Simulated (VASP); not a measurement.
TaAlO3:

```
Ta Al O
1.0
     2.45703    1.40748    4.95510
    -2.36029    1.38041    4.91557
     0.02493   -2.86191    4.95615
Ta Al O
2 2 6
Cartesian
  -0.0488 -0.0399 9.6427
  0.1481 -0.2009 5.1802
  0.2797 -0.1332 12.6191
  -0.1803 0.0780 2.1700
  1.8625 -0.0526 8.4470
  -0.7142 1.4183 8.4333
  -0.8648 -1.6874 8.5697
  -1.6591 -0.1259 6.2787
  0.9012 -1.4573 6.3541
  0.8509 1.5098 6.3590
```

The cell was built by a generator and needn't be a form met in nature.

| Item | Value |
| --- | --- |
| Program | VASP 6.6.1 |
| Task | relaxation of cell and atoms |
| Functional | PBE |
| Potentials or basis | VASP PAW PBE potentials, release 64 (Ta_pv, Al, O) |
| Cutoff | 520 eV |
| k mesh | 6 × 6 × 6 |
| Occupations | gaussian, width 0.15 eV |
| Spin | no spin polarisation |

At the start: pressure 16.2 GPa; volume 10.13 Å³/atom.

Task: Where does the relaxation end?

Result: Over 27 steps the energy falls by 278.7 meV/atom and the volume is 10.36 Å³/atom (+2.3 %); space group P-1 (No. 2, to 0.05 Å).

The path:
| step | energy change (eV) | largest force (eV/Å) | pressure (GPa) | volume (Å³) |
| --- | --- | --- | --- | --- |
| 1 | 0.0000 | 7.5376 | 16.16 | 101.31 |
| 2 | -0.1554 | 4.3159 | -10.63 | 116.63 |
| 3 | -2.1886 | 1.4126 | -6.94 | 107.37 |
| 4 | -2.2128 | 1.4231 | -6.16 | 106.94 |
| 5 | -2.2244 | 1.4351 | -5.11 | 106.34 |
| 6 | -2.5236 | 0.8406 | 4.05 | 102.50 |
| 7 | -2.5258 | 0.8480 | 3.20 | 102.79 |
| 8 | -2.6429 | 0.4009 | -0.50 | 104.24 |
| 9 | -2.6465 | 0.4691 | -1.26 | 104.54 |
| 10 | -2.6866 | 0.2769 | -0.23 | 103.91 |
| 11 | -2.6890 | 0.2894 | 0.19 | 103.71 |
| 12 | -2.7018 | 0.2571 | 0.15 | 103.69 |
| 13 | -2.7028 | 0.3377 | 0.14 | 103.69 |
| 14 | -2.7150 | 0.2849 | -0.05 | 103.75 |
| 15 | -2.7356 | 0.3746 | -0.48 | 103.95 |
| 16 | -2.7461 | 0.3475 | -0.33 | 103.87 |
| 17 | -2.7554 | 0.3244 | -0.04 | 103.75 |
| 18 | -2.7476 | 0.6114 | 0.55 | 103.52 |
| 19 | -2.7571 | 0.3145 | 0.06 | 103.69 |
| 20 | -2.7685 | 0.2355 | -0.02 | 103.70 |
| 21 | -2.7770 | 0.2935 | -0.16 | 103.70 |
| 22 | -2.7831 | 0.1212 | 0.06 | 103.62 |
| 23 | -2.7849 | 0.1150 | 0.28 | 103.54 |
| 24 | -2.7863 | 0.0540 | -0.01 | 103.69 |
| 25 | -2.7864 | 0.0529 | -0.15 | 103.74 |
| 26 | -2.7867 | 0.0341 | 0.02 | 103.67 |
| 27 | -2.7868 | 0.0297 | 0.11 | 103.63 |

Final structure:
```
CELL_PARAMETERS angstrom
2.28402 1.34242 4.88413
-2.51310 1.35773 4.99462
-0.10273 -3.00215 5.02533
ATOMIC_POSITIONS crystal
Ta 0.66197 0.67198 0.63264
Ta 0.32832 0.32062 0.38133
Al 0.84433 0.84652 0.84964
Al 0.14565 0.14601 0.16453
O 0.92343 0.22687 0.54879
O 0.56852 0.93640 0.21522
O 0.23064 0.55491 0.94949
O 0.06676 0.76594 0.46495
O 0.42119 0.05607 0.79912
O 0.75954 0.43780 0.06431
```

Cost: the PBE cell relaxation behind this (10 atoms in its input) took 13 min on 4 MPI ranks of Intel Xeon Platinum 8488C (Sapphire Rapids). Launch command: `mpirun -np 4 vasp_std > vasp.out`. The host was shared with other jobs, which can slow a run.
